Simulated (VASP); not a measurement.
Input:

```
CELL_PARAMETERS angstrom
      1.78587    -3.09322     0.00000
      1.78587     3.09322     0.00000
      0.00000     0.00000     5.30428
ATOMIC_POSITIONS crystal
  Mn 0.00000 0.00000 0.50000
  Mn 0.00000 0.00000 0.00000
  As 0.33333 0.66667 0.25000
  As 0.66667 0.33333 0.75000
```
Starting moments (μB, in the order of the record's atoms Mn Mn As As): 2.4 2.4 -0.1 -0.1.

Computed with PBEsol GGA, VASP's PBE PAW potentials (set 64) (plane waves; VASP). Settings: 480 eV cut-off, 10×10×6 Γ-centred mesh, first-order Methfessel-Paxton smearing of 0.10 eV, potentials Mn_pv As.

Each row applies one change to this cell, which was relaxed at other settings and keeps the small stress of the first row; at a fixed cut-off the stress holds a Pulay part, so it need not integrate to ΔE exactly. Stress is in GPa, positive when the cell is compressed.

```csv
change,ΔE (meV/atom),σxx,σyy,σzz,"largest shear component, with its sign (GPa)",largest force (eV/Å),moment (μB)
none,0.0,1.02,1.02,1.66,0.00,0.000,4.86
atom 2 (Mn) moved by -0.100 Å along x,___,___,___,___,___,___,___
atom 1 (Mn) moved by 0.050 Å along x,___,___,___,___,___,___,___
uniaxial strain of -1.0 % along x with the ions relaxed,1.9,2.76,1.86,2.58,0.00,0.002,4.79
isotropic strain of +0.5 %,-0.7,-0.62,-0.62,-0.32,0.00,0.000,4.96
isotropic strain of +1.0 %,1.0,-2.09,-2.09,-1.96,0.00,0.000,5.08
atom 3 (As) moved by -0.025 Å along x,0.8,1.06,1.04,1.69,0.58,0.242,4.86
```

Problem. Fill in the missing entries.

Solution. 
- atom 2 (Mn) moved by -0.100 Å along x, ΔE (meV/atom): 11.1
- atom 2 (Mn) moved by -0.100 Å along x, σxx: 1.50
- atom 2 (Mn) moved by -0.100 Å along x, σyy: 1.16
- atom 2 (Mn) moved by -0.100 Å along x, σzz: 2.04
- atom 2 (Mn) moved by -0.100 Å along x, largest shear component, with its sign (GPa): 0.37
- atom 2 (Mn) moved by -0.100 Å along x, largest force (eV/Å): 0.889
- atom 2 (Mn) moved by -0.100 Å along x, moment (μB): 4.85
- atom 1 (Mn) moved by 0.050 Å along x, ΔE (meV/atom): 2.8
- atom 1 (Mn) moved by 0.050 Å along x, σxx: 1.14
- atom 1 (Mn) moved by 0.050 Å along x, σyy: 1.05
- atom 1 (Mn) moved by 0.050 Å along x, σzz: 1.75
- atom 1 (Mn) moved by 0.050 Å along x, largest shear component, with its sign (GPa): -0.09
- atom 1 (Mn) moved by 0.050 Å along x, largest force (eV/Å): 0.442
- atom 1 (Mn) moved by 0.050 Å along x, moment (μB): 4.86

Failed runs are left out, and for metals the shear rows, which the mesh's noise covers.

The compound is MnAs in the NiAs type structure, run as a ferromagnet. Its cell is clearly smaller, and its Mn moments of about 2.4 μB clearly lower, than those measured for ferromagnetic MnAs, so the rows describe this contracted, low-moment state. The spin order is the one that the start imposed; others were not tried in this run.
